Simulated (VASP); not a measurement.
# Ca2CuBr2O2 (P1) in VASP: single point with PBE+U

Aim: the single point of Ca2CuBr2O2 with PBE+U.

All numbers are computed with VASP 6.6.1; they aren't measurements. Logs are shortened: lines on timing, memory, paths and dates and some standing lists are left out, and cuts for length are marked.

### 1 The cell of the first run

The typed cell holds 7 atoms: a = 4.105 Å, b = 3.986 Å, c = 8.286 Å, α = 75.84°, β = 73.56°, γ = 90.02°.

### 2 Single point, PBE+U, collinear spin

The input, INCAR:

```
PREC = Accurate ; ENCUT = 520
EDIFF = 1E-6 ; ISMEAR = 0
SIGMA = 0.0453 ; LREAL = F
LASPH = T ; NELM = 150
ALGO = Normal ; ISIF = 2
LWAVE = F ; LCHARG = T
ISPIN = 2 ; MAGMOM = 1 0 0 0 0 0 0
LORBIT = 11 ; LMAXMIX = 4
LDAU = T ; LDAUTYPE = 2
LDAUL = 2 -1 -1 -1 ; LDAUU = 5.51 0 0 0
LDAUJ = 0 0 0 0 ; LDAUPRINT = 1
GGA = PE ; LELF = T
LVHAR = T ; NBANDS = 42
```

The input, KPOINTS:

```
Automatic mesh
0
Gamma
  5 5 3
  0.5 0.5 0
```

The input, POSCAR:

```
Ca2CuBr2O2
1.0
   -0.0007060000      4.1039530000     -0.0768330000
    3.9862980000     -0.0007060000     -0.0087800000
    2.0098020000      2.2004300000     -7.7310150000
Cu O Ca Br
1 2 2 2
Direct
    0.0289120000      0.9860560000      0.9954370000
    0.4866820000      0.0036380000      0.0074730000
    0.0044420000      0.5328830000      0.9948070000
    0.3499660000      0.3639750000      0.2141950000
    0.6006420000      0.5898010000      0.7904780000
    0.2151390000      0.1611680000      0.6467380000
    0.8145180000      0.8206770000      0.3699190000
```

Potentials or basis: VASP PAW PBE potentials, release 64 (Cu, O, Ca_sv, Br).

On the command line:

```bash
cat potpaw_PBE.64/Cu/POTCAR potpaw_PBE.64/O/POTCAR potpaw_PBE.64/Ca_sv/POTCAR potpaw_PBE.64/Br/POTCAR > POTCAR
mpirun -np 1 vasp_std > vasp.out
```

OUTCAR:

```text
PREC = Accurate
   ENCUT = 520
   EDIFF = 1E-6
   ISMEAR = 0
   LREAL = F
   LASPH = T
   NELM = 150
   ISIF = 2
   ISPIN = 2
   LORBIT = 11
   GGA = PE

 ion  position               nearest neighbor table
   1  0.029  0.986  0.995-   3 1.81   2 1.91   3 2.18   2 2.20   6 2.68
   2  0.487  0.004  0.007-   1 1.91   1 2.20   4 2.44   5 2.53
   3  0.004  0.533  0.995-   1 1.81   1 2.18   5 2.52
   4  0.350  0.364  0.214-   2 2.44   7 2.87
   5  0.601  0.590  0.790-   3 2.52   2 2.53   6 2.98   6 2.98
   6  0.215  0.161  0.647-   1 2.68   5 2.98   5 2.98
   7  0.815  0.821  0.370-   4 2.87

  LATTYP: Found a triclinic cell.
 ALAT       =     9.8767893322
 B/A-ratio  =     0.4155877059
 C/A-ratio  =     0.4036036001
 COS(alpha) =     0.0003078458
 COS(beta)  =     0.2054273300
 COS(gamma) =     0.5938096946

  Lattice vectors:

 A1 = (  -2.0112140000,   6.0074760000,   7.5773490000)
 A2 = (  -0.0007060000,   4.1039530000,  -0.0768330000)
 A3 = (  -3.9862980000,   0.0007060000,   0.0087800000)

Analysis of symmetry for initial positions (statically):
=====================================================================
 Subroutine PRICEL returns:
 Original cell was already a primitive cell.

 Routine SETGRP: Setting up the symmetry group for a
 triclinic supercell.

 Subroutine GETGRP returns: Found  1 space group operations
 (whereof  1 operations were pure point group operations)
 out of a pool of  2 trial point group operations.

The static configuration has the point symmetry C_1 .

Analysis of symmetry for dynamics (positions and initial velocities):
=====================================================================
 Subroutine PRICEL returns:
 Original cell was already a primitive cell.

 Routine SETGRP: Setting up the symmetry group for a
 triclinic supercell.

 Subroutine GETGRP returns: Found  1 space group operations
 (whereof  1 operations were pure point group operations)
 out of a pool of  2 trial point group operations.

The dynamic configuration has the point symmetry C_1 .

Analysis of structural, dynamic, and magnetic symmetry:
=====================================================================
 Subroutine PRICEL returns:
 Original cell was already a primitive cell.

 Routine SETGRP: Setting up the symmetry group for a
 triclinic supercell.

 Subroutine GETGRP returns: Found  1 space group operations
 (whereof  1 operations were pure point group operations)
 out of a pool of  2 trial point group operations.

The overall configuration has the point symmetry C_1 .

 Subroutine INISYM returns: Found  1 space group operations
 (whereof  1 operations are pure point group operations),
 and found     1 'primitive' translations

----------------------------------------------------------------------------------------

                                     Primitive cell

  volume of cell :     125.7297

  direct lattice vectors                    reciprocal lattice vectors
    -0.000706000  4.103953000 -0.076833000     0.000197073  0.244973879  0.069776601
     3.986298000 -0.000706000 -0.008780000     0.251004063  0.001271595  0.065614479
     2.009802000  2.200430000 -7.731015000    -0.000287020 -0.002436063 -0.130117099

  length of vectors
     4.104672220  3.986307732  8.285516833     0.254717518  0.259441547  0.130140217

  position of ions in fractional coordinates (direct lattice)
     0.028912000  0.986056000  0.995437000
     0.486682000  0.003638000  0.007473000
     0.004442000  0.532883000  0.994807000
     0.349966000  0.363975000  0.214195000
[... 102 lines left out ...]
   IALGO  =     38    algorithm
   IMIX   =      4    mixing-type and parameters
     AMIX     =   0.40;   BMIX     =  1.00
     AMIX_MAG =   1.60;   BMIX_MAG =  1.00
  volume/ion in A,a.u.               =      17.96       121.21
  Fermi-wavevector in a.u.,A,eV,Ry     =   1.257633  2.376581 21.519523  1.581640
  Thomas-Fermi vector in A             =   2.391282
   LORBIT       =     11    0 simple, 1 ext, 2 COOP (PROOUT), +10 PAW based schemes
 LDA+U is selected, type is set to LDAUTYPE =  2
   angular momentum for each species LDAUL =     2   -1   -1   -1
   U (eV)           for each species LDAUU =   5.5  0.0  0.0  0.0
   J (eV)           for each species LDAUJ =   0.0  0.0  0.0  0.0
   GGA     = PE    functional components
   LHFCALC =     F    Hartree Fock is set to
   AEXX    =    0.0000 exact exchange contribution
   IVDW    =     0    specifies the selected vdW correction
   LEPSILON=     F    determine dielectric tensor
   LRPA    =     F    only Hartree local field effects (RPA)
 spin polarized calculation
 Gauss-broadening in eV      SIGMA  =   0.05
  energy-cutoff  :      520.00
  volume of cell :      125.73
 maximum number of plane-waves:      3406
 NGX is ok and might be reduce to    32
   NGX = 15   NGY = 15   NGZ = 31

atom =   1  type =  1  l = 2

 onsite density matrix

spin component  1

  0.9831 -0.0002 -0.0002 -0.0004 -0.0005
 -0.0002  0.9719 -0.0007  0.0006  0.0014
 -0.0002 -0.0007  0.9754  0.0004 -0.0019
 -0.0004  0.0006  0.0004  0.9746 -0.0001
 -0.0005  0.0014 -0.0019 -0.0001  1.0223

spin component  2

  0.9808  0.0003 -0.0001 -0.0004  0.0019
  0.0003  0.9690  0.0001  0.0006 -0.0223
 -0.0001  0.0001  0.9691  0.0002  0.0286
 -0.0004  0.0006  0.0002  0.9731  0.0014
  0.0019 -0.0223  0.0286  0.0014  0.3768

 occupancies and eigenvectors

  o =  0.3746  v =  0.0000  0.0000  0.0000  0.0000  0.0000 -0.0031  0.0375 -0.0481 -0.0024  0.9981      0.0000  0.0000  0.0000  0.0000  0.0000  0.0000  0.0000  0.0000  0.0000  0.0000
  o =  0.9691  v =  0.0000  0.0000  0.0000  0.0000  0.0000  0.0244 -0.7952 -0.5857  0.1551  0.0021      0.0000  0.0000  0.0000  0.0000  0.0000  0.0000  0.0000  0.0000  0.0000  0.0000
  o =  0.9711  v =  0.0000  0.0000  0.0000  0.0000  0.0000  0.0160 -0.5851  0.8072  0.0452  0.0610      0.0000  0.0000  0.0000  0.0000  0.0000  0.0000  0.0000  0.0000  0.0000  0.0000
  o =  0.9716  v = -0.0136 -0.9597 -0.1955  0.2004  0.0205  0.0000  0.0000  0.0000  0.0000  0.0000      0.0000  0.0000  0.0000  0.0000  0.0000  0.0000  0.0000  0.0000  0.0000  0.0000
  o =  0.9732  v =  0.0000  0.0000  0.0000  0.0000  0.0000 -0.0432 -0.1531 -0.0550 -0.9857  0.0006      0.0000  0.0000  0.0000  0.0000  0.0000  0.0000  0.0000  0.0000  0.0000  0.0000
  o =  0.9746  v = -0.0441 -0.2507  0.2901 -0.9224  0.0164  0.0000  0.0000  0.0000  0.0000  0.0000      0.0000  0.0000  0.0000  0.0000  0.0000  0.0000  0.0000  0.0000  0.0000  0.0000
  o =  0.9755  v =  0.0458 -0.1222  0.9354  0.3260  0.0423  0.0000  0.0000  0.0000  0.0000  0.0000      0.0000  0.0000  0.0000  0.0000  0.0000  0.0000  0.0000  0.0000  0.0000  0.0000
  o =  0.9808  v =  0.0000  0.0000  0.0000  0.0000  0.0000 -0.9986 -0.0223  0.0011  0.0471 -0.0021      0.0000  0.0000  0.0000  0.0000  0.0000  0.0000  0.0000  0.0000  0.0000  0.0000
  o =  0.9831  v =  0.9978 -0.0183 -0.0333 -0.0530  0.0104  0.0000  0.0000  0.0000  0.0000  0.0000      0.0000  0.0000  0.0000  0.0000  0.0000  0.0000  0.0000  0.0000  0.0000  0.0000
  o =  1.0224  v = -0.0114  0.0292 -0.0400 -0.0022  0.9987  0.0000  0.0000  0.0000  0.0000  0.0000      0.0000  0.0000  0.0000  0.0000  0.0000  0.0000  0.0000  0.0000  0.0000  0.0000

 number of electron      57.0000010 magnetization       0.9993404

 Free energy of the ion-electron system (eV)
  ---------------------------------------------------
  ext. energy  EPLUGINS =         0.00000000
  ---------------------------------------------------
  free energy    TOTEN  =       -31.65201045 eV

  energy without entropy =      -31.65197880  energy(sigma->0) =      -31.65199462

 E-fermi :   4.1504     XC(G=0):  -9.9150

 val. band max:        4.0659090478   @ k =   0.5000   0.5000   0.0000
 cond. band min:       4.2402997093   @ k =   0.1000   0.1000  -0.0000
 fundamental gap:      0.1743906615
 Fermi energy:         4.1504202391

 spin component 1

 k-point     1 :       0.1000    0.1000   -0.0000
  band No.  band energies     occupation
      1     -36.5658      1.00000
      2     -36.5291      1.00000
      3     -17.7784      1.00000
      4     -17.5850      1.00000
      5     -17.5648      1.00000
      6     -17.5304      1.00000
[... 2057 lines left out ...]
     39       9.4150      0.00000
     40      10.4005      0.00000

 [... further k-points ...]

 [bands above 40 left out]

------------------------ aborting loop because EDIFF is reached ----------------------------------------

  FORCE on cell =-STRESS in cart. coord.  units (eV):
  Direction    XX          YY          ZZ          XY          YZ          ZX
  --------------------------------------------------------------------------------------
  -------------------------------------------------------------------------------------
  Total        0.8611106     -1.4756539      1.2981244      0.3274704      0.8487662      0.1308235
  in kB       10.9731611    -18.8043070     16.5420425      4.1729664     10.8158565      1.6670880
  external PRESSURE =       2.9036322 kB  Pullay stress =       0.0000000 kB

 VOLUME and BASIS-vectors are now :
 -----------------------------------------------------------------------------
  energy-cutoff  :      520.00
  volume of cell :      125.73
      direct lattice vectors                 reciprocal lattice vectors
    -0.000706000  4.103953000 -0.076833000     0.000197073  0.244973879  0.069776601
     3.986298000 -0.000706000 -0.008780000     0.251004063  0.001271595  0.065614479
     2.009802000  2.200430000 -7.731015000    -0.000287020 -0.002436063 -0.130117099

 POSITION                                       TOTAL-FORCE (eV/Angst)
 -----------------------------------------------------------------------------------
      5.93132      2.30835     -7.70662         1.614015     -0.947441     -0.252299
      0.02918      2.01376     -0.09520         0.266514      0.725935     -0.010927
      4.12359      2.20686     -7.69589        -2.268011     -0.021851     -0.137788
      1.88116      1.90731     -1.68603         0.352221      0.458147      1.072166
      3.93940      4.20398     -6.16252         0.083915      0.352133     -1.045880
      1.94213      2.30591     -5.01789         0.195911     -0.479048      0.518621
      4.01435      4.15615     -2.92964        -0.244565     -0.087876     -0.143892
 -----------------------------------------------------------------------------------
    total drift:                                0.000642      0.000791      0.000085

  FREE ENERGIE OF THE ION-ELECTRON SYSTEM (eV)
  ---------------------------------------------------
  free  energy   TOTEN  =       -31.6520104461 eV

  energy  without entropy=      -31.6519787951  energy(sigma->0) =      -31.65199462

 total charge

# of ion       s       p       d       tot
------------------------------------------
    1        0.369   0.395   9.174   9.938
    2        1.554   3.411   0.000   4.964
    3        1.552   3.428   0.000   4.980
    4        2.023   5.846   0.222   8.091
    5        2.022   5.847   0.224   8.093
    6        1.609   3.313   0.013   4.936
    7        1.609   3.311   0.011   4.930
--------------------------------------------------
tot         10.737  25.551   9.644  45.932

 magnetization (x)

# of ion       s       p       d       tot
------------------------------------------
    1        0.010   0.022   0.658   0.690
    2        0.008   0.128   0.000   0.136
    3        0.008   0.126   0.000   0.134
    4       -0.000  -0.000  -0.002  -0.003
    5       -0.000  -0.000  -0.002  -0.003
    6        0.000   0.004  -0.000   0.004
    7        0.000   0.003  -0.000   0.003
--------------------------------------------------
tot          0.026   0.282   0.654   0.961
```

Wall time 3.4 min (1 thread of Intel Xeon 6975P-C (Granite Rapids), shared host); peak memory 0.49 GiB.

Results:

```
Free energy                                           : -31.6520 eV
Pressure                                              : 0.3 GPa
Largest force                                         : 2.272 eV/Å
Band gap on the k mesh                                : 0.17 eV (least direct gap 1.55 eV)
Net moment                                            : 1.00 μB per cell
Site moments                                          : Cu +0.69; O +0.14, +0.13; Ca -0.00; Br +0.00 μB
Valence electrons inside the program's atomic spheres : Cu 9.94; O 4.96, 4.98; Ca 8.09; Br 4.94, 4.93
```

Forces in eV/Å, atoms in the order of the input:
```
Cu   1.614 -0.947 -0.252
O    0.267  0.726 -0.011
O   -2.268 -0.022 -0.138
Ca   0.352  0.458  1.072
Ca   0.084  0.352 -1.046
Br   0.196 -0.479  0.519
Br  -0.245 -0.088 -0.144
```

Eigenvalues of the final occupation matrices:
```
    site  spin  trace               eigenvalues
site 1 d     1   4.93  0.97 0.97 0.98 0.98 1.02
site 1 d     2   4.27  0.37 0.97 0.97 0.97 0.98
```

Caveat: semilocal functionals underestimate gaps, and a narrow one can read as zero; a shifted mesh leaves out Γ, where band edges can lie; a cell with one magnetic atom can't hold antiferromagnetic order, which such compounds often take; forces of over 1 eV/Å act on the atoms, so gaps and moduli don't describe the material at rest. A k mesh can miss the band edges.
